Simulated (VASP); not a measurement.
A convergence study with VASP on Yb (fcc): one setting is varied, all else stays as given below, so the limit is that of these other settings.

```
CELL_PARAMETERS angstrom
      0.00000     2.74000     2.74000
      2.74000     0.00000     2.74000
      2.74000     2.74000     0.00000
ATOMIC_POSITIONS crystal
  Yb 0.00000 0.00000 0.00000
```

All values below come from PBE GGA, VASP's PBE PAW potentials (set 64) (plane waves; VASP 6.6.1). The tightest run used: 550 eV cut-off, 21×21×21 Γ-centred mesh, tetrahedra with Blöchl corrections, potentials Yb_2.

The 4f electrons are frozen in the core of the lanthanide potential, so the 4f levels are missing from the bands. In divalent Yb this shell is full and carries no moment.

The reference is 21×21×21 mesh, which took about 60 core-seconds. Times come from single runs on busy shared machines, so they are rough: good to a factor of about 2.

**Question.** Of the settings 3×3×3 mesh; 4×4×4 mesh; 5×5×5 mesh; 6×6×6 mesh; 7×7×7 mesh; 8×8×8 mesh; 9×9×9 mesh; 10×10×10 mesh; 11×11×11 mesh; 12×12×12 mesh; 13×13×13 mesh; 14×14×14 mesh; 15×15×15 mesh; 16×16×16 mesh; 17×17×17 mesh; 18×18×18 mesh; 19×19×19 mesh; 20×20×20 mesh; 21×21×21 mesh, which is the lowest that keeps the difference from the reference in E (eV/atom) within 0.01 from there on, and what does it cost?

**Answer.** 7×7×7 mesh; its cost over the reference is about 1/8.
```
setting        difference in E (eV/atom)  cost over the reference
-------------  -------------------------  -----------------------
3×3×3 mesh                        0.1580               about 1/10
4×4×4 mesh                        0.0454               about 1/10
5×5×5 mesh                        0.0264               about 1/10
6×6×6 mesh                        0.0271                about 1/8
7×7×7 mesh                        0.0016                about 1/8
8×8×8 mesh                        0.0075                about 1/6
9×9×9 mesh                        0.0010                about 1/4
10×10×10 mesh                     0.0023                about 1/5
11×11×11 mesh                     0.0014                about 1/3
12×12×12 mesh                     0.0008                about 1/4
13×13×13 mesh                     0.0015                about 1/2
14×14×14 mesh                     0.0007                about 1/3
15×15×15 mesh                     0.0010                about 1/3
16×16×16 mesh                     0.0003     within a factor of 2
17×17×17 mesh                     0.0013     within a factor of 2
18×18×18 mesh                     0.0004     within a factor of 2
19×19×19 mesh                     0.0001     within a factor of 2
20×20×20 mesh                     0.0007     within a factor of 2
21×21×21 mesh                     0.0000                reference
```

Left out are rungs that failed or repeat a setting and relaxations that didn't move; long series are thinned to 24 rows.

The compound is Yb in the fcc structure. The cell was not relaxed at this level.
